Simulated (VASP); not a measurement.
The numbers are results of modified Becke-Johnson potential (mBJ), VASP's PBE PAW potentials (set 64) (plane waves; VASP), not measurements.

VASP ran on this input.

**POSCAR**
```
Ga3InP4
1
    5.6166650013     0.0000000000     0.0000000000
    0.0000000000     5.6166650013     0.0000000000
    0.0000000000     0.0000000000     5.6166650013
In P Ga
1 4 3
Direct
  1.0000000000   0.0000000000   1.0000000000
  0.2599215239   0.2599215239   0.2599215239
  0.7400784761   0.7400784761   0.2599215239
  0.7400784761   0.2599215239   0.7400784761
  0.2599215239   0.7400784761   0.7400784761
  0.5000000000   0.5000000000   1.0000000000
  0.5000000000   0.0000000000   0.5000000000
  1.0000000000   0.5000000000   0.5000000000
```

### INCAR
```
SYSTEM = Ga3InP4
PREC = Accurate
ENCUT = 400
EDIFF = 1E-6
NELM = 200
ALGO = Normal
LREAL = .FALSE.
LASPH = .TRUE.
ISMEAR = 0
SIGMA = 0.05
METAGGA = MBJ
LMIXTAU = .TRUE.
LMAXMIX = 4
LWAVE = .FALSE.
LCHARG = .FALSE.
ISIF = 0
```

**KPOINTS**
```
Automatic mesh
0
Gamma
4 4 4
0 0 0
```

POTCAR, in this order: In_d P Ga_d (PBE.64 set). Program: vasp_std. Read from the step before: WAVECAR.

Output of the run:

File OUTCAR:
```
 ion  position               nearest neighbor table
   1  0.000  0.000  0.000-   2 2.53   3 2.53   4 2.53   5 2.53
   2  0.260  0.260  0.260-   6 2.40   7 2.40   8 2.40   1 2.53
   3  0.740  0.740  0.260-   6 2.40   7 2.40   8 2.40   1 2.53
   4  0.740  0.260  0.740-   6 2.40   7 2.40   8 2.40   1 2.53
   5  0.260  0.740  0.740-   6 2.40   7 2.40   8 2.40   1 2.53
   6  0.500  0.500  0.000-   2 2.40   3 2.40   4 2.40   5 2.40
   7  0.500  0.000  0.500-   2 2.40   3 2.40   4 2.40   5 2.40
   8  0.000  0.500  0.500-   2 2.40   3 2.40   4 2.40   5 2.40
  LATTYP: Found a simple cubic cell.
 ALAT       =     5.6166650013
 Subroutine PRICEL returns:
 Original cell was already a primitive cell.
 Subroutine GETGRP returns: Found 24 space group operations
The static configuration has the point symmetry T_d .
The dynamic configuration has the point symmetry T_d .
 Subroutine INISYM returns: Found 24 space group operations
 Subroutine IBZKPT returns following result:
 Found     10 irreducible k-points:

 Following reciprocal coordinates:
            Coordinates               Weight
  0.000000  0.000000  0.000000      1.000000
  0.250000  0.000000  0.000000      6.000000
  0.500000  0.000000  0.000000      3.000000
  0.250000  0.250000  0.000000     12.000000
  0.500000  0.250000  0.000000     12.000000
  0.500000  0.500000  0.000000      3.000000
  0.250000  0.250000  0.250000      8.000000
  0.500000  0.250000  0.250000     12.000000
  0.500000  0.500000  0.250000      6.000000
  0.500000  0.500000  0.500000      1.000000
   k-points           NKPTS =     10   k-points in BZ     NKDIM =     10   number of bands    NBANDS=     43
   number of dos      NEDOS =    301   number of ions     NIONS =      8
   total plane-waves  NPLWV =  64000
   dimension x,y,z NGX =    40 NGY =   40 NGZ =   40
   dimension x,y,z NGXF=    80 NGYF=   80 NGZF=   80
   ions per type =               1   4   3
   PREC   = accura    normal or accurate (medium, high low for compatibility)
   ISTART =      1    job   : 0-new  1-cont  2-samecut
...
```

File OSZICAR:
```
       N       E                     dE             d eps       ncg     rms          rms(c)
DAV:   1     0.699740979060E+03    0.69974E+03   -0.68931E+00  1251   0.261E+01    0.290E+00
DAV:   2     0.699154840258E+03   -0.58614E+00   -0.68118E+00   874   0.153E+01    0.606E+00
DAV:   3     0.699532473704E+03    0.37763E+00   -0.40310E-01  1000   0.443E+00    0.545E+00
DAV:   4     0.700122671149E+03    0.59020E+00   -0.62206E-02  1059   0.170E+00    0.488E+00
DAV:   5     0.701908821072E+03    0.17861E+01   -0.12405E-01   932   0.198E+00    0.215E+00
DAV:   6     0.703076990340E+03    0.11682E+01   -0.32784E-01   869   0.269E+00    0.130E+00
DAV:   7     0.703188819090E+03    0.11183E+00   -0.22469E-02  1144   0.792E-01    0.127E+00
DAV:   8     0.703188602366E+03   -0.21672E-03   -0.96489E-04  1182   0.162E-01    0.128E+00
DAV:   9     0.703189165612E+03    0.56325E-03   -0.22054E-05  1248   0.229E-02    0.127E+00
DAV:  10     0.703134252964E+03   -0.54913E-01   -0.24551E-03   892   0.222E-01    0.112E+00
DAV:  11     0.703007423310E+03   -0.12683E+00   -0.24235E-02  1108   0.762E-01    0.793E-01
DAV:  12     0.703091398088E+03    0.83975E-01   -0.43632E-03   942   0.429E-01    0.662E-01
DAV:  13     0.703229557302E+03    0.13816E+00   -0.28172E-03  1084   0.240E-01    0.339E-01
DAV:  14     0.703380343678E+03    0.15079E+00   -0.20972E-03  1042   0.208E-01    0.137E-01
DAV:  15     0.703382516486E+03    0.21728E-02   -0.45886E-04  1010   0.171E-01    0.138E-01
DAV:  16     0.703319860387E+03   -0.62656E-01   -0.45739E-04   997   0.894E-02    0.169E-01
DAV:  17     0.703310303431E+03   -0.95570E-02   -0.69638E-05  1101   0.348E-02    0.169E-01
DAV:  18     0.703299963613E+03   -0.10340E-01   -0.10640E-04   912   0.405E-02    0.148E-01
DAV:  19     0.703296944796E+03   -0.30188E-02   -0.29886E-05   999   0.349E-02    0.147E-01
DAV:  20     0.703308376908E+03    0.11432E-01   -0.61360E-06   771   0.137E-02    0.128E-01
DAV:  21     0.703309637704E+03    0.12608E-02   -0.30311E-06   745   0.101E-02    0.124E-01
DAV:  22     0.703313524542E+03    0.38868E-02   -0.11088E-06   493   0.874E-03    0.111E-01
DAV:  23     0.703314003119E+03    0.47858E-03   -0.11891E-06   571   0.665E-03    0.103E-01
DAV:  24     0.703317289180E+03    0.32861E-02   -0.84386E-07   487   0.753E-03    0.881E-02
DAV:  25     0.703321899432E+03    0.46103E-02   -0.30885E-06   674   0.145E-02    0.691E-02
DAV:  26     0.703323208516E+03    0.13091E-02   -0.13826E-06   561   0.683E-03    0.616E-02
DAV:  27     0.703323411063E+03    0.20255E-03   -0.48076E-07   484   0.487E-03    0.608E-02
DAV:  28     0.703322445245E+03   -0.96582E-03   -0.11311E-07   484   0.262E-03    0.634E-02
DAV:  29     0.703322481872E+03    0.36628E-04   -0.68429E-08   484   0.178E-03    0.640E-02
DAV:  30     0.703322465382E+03   -0.16491E-04   -0.30034E-08   478   0.126E-03    0.643E-02
DAV:  31     0.703322464170E+03   -0.12115E-05   -0.43845E-08   475   0.166E-03    0.622E-02
DAV:  32     0.703324575822E+03    0.21117E-02   -0.20068E-07   472   0.271E-03    0.531E-02
DAV:  33     0.703325343876E+03    0.76805E-03   -0.10457E-07   475   0.240E-03    0.504E-02
DAV:  34     0.703329647487E+03    0.43036E-02   -0.63207E-07   469   0.551E-03    0.368E-02
DAV:  35     0.703330787649E+03    0.11402E-02   -0.20074E-07   475   0.290E-03    0.325E-02
DAV:  36     0.703334994514E+03    0.42069E-02   -0.97187E-07   466   0.545E-03    0.170E-02
DAV:  37     0.703336837754E+03    0.18432E-02   -0.33055E-07   475   0.418E-03    0.864E-03
DAV:  38     0.703337861434E+03    0.10237E-02   -0.37581E-07   475   0.378E-03    0.213E-03
DAV:  39     0.703338769043E+03    0.90761E-03   -0.17591E-07   469   0.308E-03    0.217E-03
DAV:  40     0.703338606614E+03   -0.16243E-03   -0.11961E-07   466   0.231E-03    0.234E-03
DAV:  41     0.703338628907E+03    0.22294E-04   -0.51294E-08   466   0.180E-03    0.103E-03
DAV:  42     0.703338417220E+03   -0.21169E-03   -0.22260E-08   466   0.981E-04    0.323E-04
DAV:  43     0.703338407510E+03   -0.97094E-05   -0.10553E-08   466   0.719E-04    0.452E-04
DAV:  44     0.703338443979E+03    0.36469E-04   -0.68673E-09   466   0.537E-04    0.495E-04
DAV:  45     0.703338508334E+03    0.64356E-04   -0.37959E-09   466   0.429E-04    0.189E-04
DAV:  46     0.703338547457E+03    0.39123E-04   -0.23790E-09   466   0.293E-04    0.101E-04
DAV:  47     0.703338563287E+03    0.15829E-04   -0.13554E-09   466   0.244E-04    0.651E-05
DAV:  48     0.703338567783E+03    0.44966E-05   -0.83521E-10   460   0.165E-04    0.559E-05
DAV:  49     0.703338567218E+03   -0.56562E-06   -0.49699E-10   466   0.145E-04
   1 F= 0.70333857E+03 E0= 0.70333857E+03  d E =-.907716E-12
```

**OUTCAR**
```
------------------------ aborting loop because EDIFF is reached ----------------------------------------
  volume of cell :      177.19
      direct lattice vectors                 reciprocal lattice vectors
     5.616665001  0.000000000  0.000000000     0.178041596  0.000000000  0.000000000
     0.000000000  5.616665001  0.000000000     0.000000000  0.178041596  0.000000000
     0.000000000  0.000000000  5.616665001     0.000000000  0.000000000  0.178041596
 POSITION                                       TOTAL-FORCE (eV/Angst)
 -----------------------------------------------------------------------------------
      0.00000      0.00000      0.00000        -0.000000     -0.000000      0.000000
      1.45989      1.45989      1.45989        -0.061560     -0.061560     -0.061560
      4.15677      4.15677      1.45989         0.061560      0.061560     -0.061560
      4.15677      1.45989      4.15677         0.061560     -0.061560      0.061560
      1.45989      4.15677      4.15677        -0.061560      0.061560      0.061560
      2.80833      2.80833      0.00000        -0.000000     -0.000000      0.000000
      2.80833      0.00000      2.80833        -0.000000     -0.000000      0.000000
      0.00000      2.80833      2.80833         0.000000     -0.000000      0.000000
 -----------------------------------------------------------------------------------
    total drift:                               -0.000000     -0.000000      0.000000
  FREE ENERGIE OF THE ION-ELECTRON SYSTEM (eV)
  ---------------------------------------------------
  free  energy   TOTEN  =       703.3385672175 eV

  energy  without entropy=      703.3385672175  energy(sigma->0) =      703.33856722

     CMBJ =    1.0000

     CMBJA=   -0.0120

     CMBJB=    1.0230

     CMBJE=    0.5000

    CMBJ =    1.2182
```
(Selected blocks of OUTCAR.)

**OUTCAR**
```
 val. band max:        4.3888524187   @ k =   0.0000   0.0000   0.0000

 cond. band min:       6.4686301173   @ k =   0.0000   0.0000   0.0000


 Fermi energy:         4.6185217874

 k-point     1 :       0.0000    0.0000    0.0000
  band No.  band energies     occupation
      1     -10.3504      2.00000
      2     -10.3504      2.00000
      3     -10.3504      2.00000
      4     -10.2612      2.00000
      5     -10.2612      2.00000
      6     -10.2612      2.00000
      7     -10.2249      2.00000
      8     -10.2249      2.00000
      9     -10.2249      2.00000
     10     -10.1704      2.00000
     11     -10.1704      2.00000
     12     -10.1614      2.00000
     13     -10.1432      2.00000
     14     -10.1293      2.00000
     15     -10.1293      2.00000
     16      -9.9430      2.00000
     17      -9.9430      2.00000
     18      -9.9430      2.00000
     19      -9.7796      2.00000
     20      -9.7795      2.00000
     21      -7.3991      2.00000
     22      -4.8346      2.00000
     23      -4.8346      2.00000
     24      -4.8346      2.00000
     25      -1.8099      2.00000
     26      -1.8099      2.00000
     27      -1.0905      2.00000
     28       1.9593      2.00000
     29       1.9593      2.00000
     30       1.9593      2.00000
     31       2.1051      2.00000
     32       2.1051      2.00000
     33       2.1051      2.00000
     34       4.3888      2.00000
     35       4.3889      2.00000
     36       4.3889      2.00000
     37       6.4686      0.00000
     38       6.8853      0.00000
     39       6.8853      0.00000
     40       6.8854      0.00000
     41       7.1119      0.00000
     42       7.2294      0.00000
     43       7.2294      0.00000

 k-point     2 :       0.2500    0.0000    0.0000
  band No.  band energies     occupation
      1     -10.3439      2.00000
      2     -10.3439      2.00000
      3     -10.3403      2.00000
      4     -10.2734      2.00000
      5     -10.2576      2.00000
...
```

mBJ is a potential without an energy functional, so only the levels count. Unless said otherwise, spin-orbit coupling is left out, though it shifts the bands of the heavy elements here.

The cell's shape comes from a PBE relaxation. It is a small ordered model of the GaP-InP alloy, not a known compound. Its k = 0 also holds the folded X points of the zinc-blende zone, so band edges that both lie there don't by themselves show a direct gap.
